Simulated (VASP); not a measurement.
Level of theory: PW91 GGA, VASP's PBE PAW potentials (set 64) (plane waves; VASP).

The input files of a VASP run:

File POSCAR:
```
Eu
1
   -2.1630578778     2.1630578778     2.1630578778
    2.1630578778    -2.1630578778     2.1630578778
    2.1630578778     2.1630578778    -2.1630578778
Eu
1
Direct
  0.0000000000   0.0000000000   0.0000000000
```

### KPOINTS
```
K-points
0
Gamma
 12 12 12
```

**INCAR**
```
ISMEAR = 1   # Methfessel-Paxton
SIGMA = 0.1
EDIFF = 1E-7   # SCF stop (eV)
LASPH = .TRUE.
ENCUT = 520
PREC = Accurate
LCHARG = .FALSE.
LWAVE = .FALSE.
SYSTEM = Eu
ALGO = Normal   # blocked Davidson
LREAL = .FALSE.
NELM = 100   # most electronic steps
LMAXMIX = 6   # l cut-off of mixed one-centre charges
GGA = 91   # PW91
ISIF = 2   # forces and stress, cell fixed
```

POTCAR, in this order: Eu_2 (PBE.64 set). Program: vasp_std.

The run wrote:

File OUTCAR:
```
 ion  position               nearest neighbor table
   1  0.000  0.000  0.000-
  LATTYP: Found a body centered cubic cell.
 ALAT       =     4.3261157556
 Subroutine PRICEL returns:
 Original cell was already a primitive cell.
 Subroutine GETGRP returns: Found 48 space group operations
The static configuration has the point symmetry O_h .
The dynamic configuration has the point symmetry O_h .
 Subroutine INISYM returns: Found 48 space group operations
 Subroutine IBZKPT returns following result:
 Found     72 irreducible k-points:

 Following reciprocal coordinates:
            Coordinates               Weight
  0.000000  0.000000  0.000000      1.000000
  0.083333  0.000000  0.000000     12.000000
  0.166667  0.000000  0.000000     12.000000
  0.250000  0.000000  0.000000     12.000000
  0.333333  0.000000  0.000000     12.000000
  0.416667  0.000000  0.000000     12.000000
  0.500000  0.000000  0.000000      6.000000
  0.083333  0.083333  0.000000     24.000000
  0.166667  0.083333  0.000000     48.000000
  0.250000  0.083333  0.000000     48.000000
...
```

File OSZICAR:
```
       N       E                     dE             d eps       ncg     rms          rms(c)
DAV:   1     0.108893797929E+02    0.10889E+02   -0.38818E+03  1184   0.837E+02
DAV:   2    -0.167848887757E+01   -0.12568E+02   -0.12394E+02  1656   0.114E+02
DAV:   3    -0.185517162171E+01   -0.17668E+00   -0.16849E+00  1584   0.102E+01
DAV:   4    -0.185716701595E+01   -0.19954E-02   -0.19954E-02  1816   0.128E+00
DAV:   5    -0.185717061851E+01   -0.36026E-05   -0.36026E-05  1632   0.556E-02    0.719E+00
DAV:   6    -0.187281722278E+01   -0.15647E-01   -0.18771E-03  1744   0.490E-01    0.430E+00
DAV:   7    -0.188265869000E+01   -0.98415E-02   -0.42689E-03  1752   0.686E-01    0.673E-02
DAV:   8    -0.188268353310E+01   -0.24843E-04   -0.18302E-04  1928   0.122E-01    0.188E-02
DAV:   9    -0.188269062092E+01   -0.70878E-05   -0.11262E-05  1832   0.298E-02    0.725E-03
DAV:  10    -0.188269044376E+01    0.17716E-06   -0.27852E-06  1744   0.132E-02    0.178E-03
DAV:  11    -0.188269057207E+01   -0.12831E-06   -0.79435E-08  1056   0.260E-03    0.474E-04
DAV:  12    -0.188269068554E+01   -0.11347E-06   -0.11156E-08   824   0.115E-03    0.230E-04
DAV:  13    -0.188269067234E+01    0.13198E-07   -0.15376E-09   672   0.627E-04
   1 F= -.18826907E+01 E0= -.18827565E+01  d E =0.197418E-03
```

### OUTCAR
```
------------------------ aborting loop because EDIFF is reached ----------------------------------------
  FORCE on cell =-STRESS in cart. coord.  units (eV):
  Direction    XX          YY          ZZ          XY          YZ          ZX
  --------------------------------------------------------------------------------------
  Total        0.2636951      0.2636951      0.2636951      0.0000000      0.0000000      0.0000000
  in kB       10.4363391     10.4363391     10.4363391      0.0000000      0.0000000      0.0000000
  external PRESSURE =      10.4363391 kB  Pullay stress =       0.0000000 kB
  volume of cell :       40.48
      direct lattice vectors                 reciprocal lattice vectors
    -2.163057878  2.163057878  2.163057878     0.000000000  0.231154240  0.231154240
     2.163057878 -2.163057878  2.163057878     0.231154240  0.000000000  0.231154240
     2.163057878  2.163057878 -2.163057878     0.231154240  0.231154240  0.000000000
 POSITION                                       TOTAL-FORCE (eV/Angst)
 -----------------------------------------------------------------------------------
      0.00000      0.00000      0.00000         0.000000      0.000000      0.000000
 -----------------------------------------------------------------------------------
    total drift:                               -0.000000     -0.000000     -0.000000
  FREE ENERGIE OF THE ION-ELECTRON SYSTEM (eV)
  ---------------------------------------------------
  free  energy   TOTEN  =        -1.8826906723 eV

  energy  without entropy=       -1.8828880906  energy(sigma->0) =       -1.88275648
```
(Selected blocks of OUTCAR.)

**OUTCAR**
```
 val. band max:        2.0318726960   @ k =  -0.4167   0.5000   0.2500

 cond. band min:       2.0839783012   @ k =  -0.4167  -0.4167   0.1667


 Fermi energy:         2.0327809837

 k-point     1 :       0.0000    0.0000    0.0000
  band No.  band energies     occupation
      1     -16.3439      2.00000
      2     -16.3439      2.00000
      3     -16.3439      2.00000
      4      -1.8699      2.00000
      5       4.6277      0.00000
      6       4.6277      0.00000
      7       4.6277      0.00000
      8       6.4650      0.00000

 k-point     2 :       0.0833    0.0000    0.0000
  band No.  band energies     occupation
      1     -16.3869      2.00000
      2     -16.3569      2.00000
      3     -16.3441      2.00000
      4      -1.6954      2.00000
      5       4.4824      0.00000
      6       4.5454      0.00000
      7       4.8032      0.00000
      8       6.2353      0.00000

 k-point     3 :       0.1667    0.0000    0.0000
  band No.  band energies     occupation
      1     -16.5019      2.00000
      2     -16.3923      2.00000
      3     -16.3449      2.00000
      4      -1.2038      2.00000
      5       4.1313      0.00000
      6       4.1870      0.00000
      7       5.3209      0.00000
      8       6.0267      0.00000

 k-point     4 :       0.2500    0.0000    0.0000
  band No.  band energies     occupation
      1     -16.6533      2.00000
      2     -16.4400      2.00000
      3     -16.3460      2.00000
      4      -0.4977      2.00000
      5       3.6550     -0.00000
      6       3.7281     -0.00000
      7       6.1530      0.00000
      8       6.1539      0.00000

 k-point     5 :       0.3333    0.0000    0.0000
  band No.  band energies     occupation
      1     -16.7988      2.00000
      2     -16.4871      2.00000
      3     -16.3471      2.00000
      4       0.2232      2.00000
      5       3.3194     -0.00000
      6       3.3841     -0.00000
      7       6.3844      0.00000
...
```

The 4f electrons are frozen in the core of the lanthanide potential, so the 4f levels and their magnetism are missing. Eu is a metal: the band edges printed above are only the highest filled and lowest empty levels on this k-mesh, not a real gap.

The compound is Eu in the bcc structure. This cell is one point of a volume scan, at 0.94 of the reference volume.
